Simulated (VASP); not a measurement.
Level of theory: PBE GGA with D3 dispersion (zero damping), VASP's PBE PAW potentials (set 64) (plane waves; VASP).

A VASP calculation is set up with these files.

File KPOINTS:
```
k-points along high-symmetry lines
10
Line-mode
Reciprocal
  0.000000   0.000000   0.000000 ! GAMMA
  0.000000   0.500000   0.000000 ! M

  0.000000   0.500000   0.000000 ! M
 -0.333333   0.666667   0.000000 ! K

 -0.333333   0.666667   0.000000 ! K
  0.000000   0.000000   0.000000 ! GAMMA

  0.000000   0.000000   0.000000 ! GAMMA
  0.000000   0.000000   0.500000 ! A

  0.000000   0.000000   0.500000 ! A
  0.000000   0.500000   0.500000 ! L

  0.000000   0.500000   0.500000 ! L
 -0.333333   0.666667   0.500000 ! H

 -0.333333   0.666667   0.500000 ! H
  0.000000   0.000000   0.500000 ! A

  0.000000   0.500000   0.500000 ! L
  0.000000   0.500000   0.000000 ! M

 -0.333333   0.666667   0.500000 ! H
 -0.333333   0.666667   0.000000 ! K
```

POSCAR:
```
MnAs
1
    1.8121887657    -3.1388025521    -0.0000000000
    1.8121887657     3.1388025521     0.0000000000
    0.0000000000    -0.0000000000     5.4095462902
Mn As
2 2
Direct
  0.0000000000   0.0000000000   0.5000000000
  0.0000000000   0.0000000000   0.0000000000
  0.3333330000   0.6666670000   0.2500000000
  0.6666670000   0.3333330000   0.7500000000
```

### INCAR
```
! general
SYSTEM  = MnAs
PREC    = Accurate
ENCUT   = 520
LREAL   = .FALSE.
LASPH   = .TRUE.
ICHARG  = 11

! electronic loop
EDIFF   = 1E-7
NELM    = 100
ALGO    = Normal
LMAXMIX = 4

! smearing
ISMEAR  = 0
SIGMA   = 0.05

! functional
GGA     = PE
IVDW    = 11

! spin
ISPIN   = 2
MAGMOM  = 2*2.8 2*-0.1

! output
LWAVE   = .FALSE.
LCHARG  = .FALSE.
LORBIT  = 11
```

POTCAR, in this order: Mn_pv As (PBE.64 set). Program: vasp_std. Read from the step before: CHGCAR.

Output

OSZICAR:
```
       N       E                     dE             d eps       ncg     rms          rms(c)
DAV:   1     0.337913123192E+03    0.33791E+03   -0.20329E+04  9368   0.159E+03
DAV:   2    -0.100895419523E+02   -0.34800E+03   -0.33716E+03  9136   0.436E+02
DAV:   3    -0.274888217847E+02   -0.17399E+02   -0.16780E+02 10647   0.106E+02
DAV:   4    -0.278437361523E+02   -0.35491E+00   -0.35172E+00  9613   0.141E+01
DAV:   5    -0.278485406914E+02   -0.48045E-02   -0.48041E-02 10126   0.187E+00
DAV:   6    -0.278486891099E+02   -0.14842E-03   -0.14842E-03  9638   0.318E-01
DAV:   7    -0.278486957169E+02   -0.66070E-05   -0.66072E-05 10217   0.643E-02
DAV:   8    -0.278486960506E+02   -0.33366E-06   -0.33382E-06  9352   0.140E-02
DAV:   9    -0.278486960689E+02   -0.18306E-07   -0.18101E-07  6888   0.319E-03
   1 F= -.28993564E+02 E0= -.28991426E+02  d E =-.427641E-02  mag=     5.3197
```

File OUTCAR:
```



 magnetization (x)

# of ion       s       p       d       tot
------------------------------------------
    1        0.034   0.023   2.654   2.712
    2        0.034   0.023   2.654   2.712
    3        0.006  -0.107   0.006  -0.095
    4        0.006  -0.107   0.006  -0.095
--------------------------------------------------
tot          0.081  -0.168   5.321   5.234
```
(Selected blocks of OUTCAR.)

File OUTCAR:
```
 val. band max:        7.8948781366   @ k =   0.0000   0.5000   0.0556

 cond. band min:       7.8995460921   @ k =  -0.0370   0.5185   0.0000



 spin component 1

 k-point     1 :       0.0000    0.0000    0.0000
  band No.  band energies     occupation
      1     -41.8104      1.00000
      2     -41.8104      1.00000
      3     -41.7932      1.00000
      4     -41.7932      1.00000
      5     -41.6371      1.00000
      6     -41.4682      1.00000
      7      -5.9682      1.00000
      8      -2.8905      1.00000
      9       0.9696      1.00000
     10       3.4220      1.00000
     11       3.4220      1.00000
     12       4.3413      1.00000
     13       4.9373      1.00000
     14       4.9373      1.00000
     15       5.2753      1.00000
     16       5.2753      1.00000
     17       6.3824      1.00000
     18       6.3825      1.00000
     19       8.0188      0.00025
     20       8.4752      0.00000
     21       8.4752      0.00000
     22       9.8026      0.00000
     23      11.2315      0.00000
     24      11.2315      0.00000
     25      11.7534      0.00000

 k-point     2 :       0.0000    0.0556    0.0000
  band No.  band energies     occupation
      1     -41.8107      1.00000
      2     -41.8105      1.00000
      3     -41.7934      1.00000
      4     -41.7932      1.00000
      5     -41.6370      1.00000
      6     -41.4681      1.00000
      7      -5.9270      1.00000
      8      -2.8863      1.00000
      9       1.0181      1.00000
     10       3.4129      1.00000
     11       3.4345      1.00000
     12       4.3321      1.00000
     13       4.8959      1.00000
     14       4.9149      1.00000
     15       5.2313      1.00000
     16       5.2919      1.00000
     17       6.3631      1.00000
     18       6.3810      1.00000
     19       8.0078      0.00075
     20       8.2306      0.00000
     21       8.4131      0.00000
     22       9.8646      0.00000
...
```

The density is held fixed in this step, so its total energy and stress have no physical meaning. The occupations and moments are summed over the k-points of the band path alone, not over a uniform mesh, so the moments are only rough. The compound is a metal here: the two band edges listed are just the states next to the Fermi level, not the edges of a gap.

The compound is MnAs in the NiAs type structure. It was relaxed first, which changed the volume by -10 %.
